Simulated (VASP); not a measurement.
CdSe (wurtzite), at 0.96 of the tabulated volume:

```xyz
4
Lattice="2.1209 -3.6736 0.0000 2.1209 3.6736 0.0000 0.0000 0.0000 6.9153" Properties=species:S:1:pos:R:3 pbc="T T T"
Cd     2.1209    -1.2245     3.4576
Cd     2.1209     1.2245     0.0000
Se     2.1209    -1.2245     6.0578
Se     2.1209     1.2245     2.6001
```

The lowest empty band near Γ, direction a*, from PBE with spin-orbit coupling in VASP (PAW); its two spin partners are averaged. The gap over the points computed is 0.64 eV, and the next band on that side lies 1.47 eV away at the edge.

Numerical set-up: 400 eV cut-off, 7×7×4 Γ-centred mesh, Gaussian smearing of 0.050 eV, potentials Cd Se.

| distance from the edge in k (1/Å) | distance in energy (meV) |
|---|---|
| 0.025 | 32.6 |
| 0.035 | 61.6 |
| 0.050 | 116.8 |
| 0.070 | 205.6 |

Fit E(1 + αE) = ħ²k²/2m* (ħ²/2m0 = 3.810 eV Å²) and predict the row at 0.095 1/Å.

Least squares on the energies gives the electron mass m* = 0.069 m0 and α = 1.50 per eV, and so 331.1 meV. The run gave 330.4 meV, -0.7 meV from the fit. So light an electron mass at Γ scales with the gap, and carries this level's error in it.

Left out are the points closer to Γ than 0.025 1/Å, where the rounding of the levels to 0.1 meV weighs most.

The compound is CdSe in the wurtzite structure. The cell was not relaxed at this level.
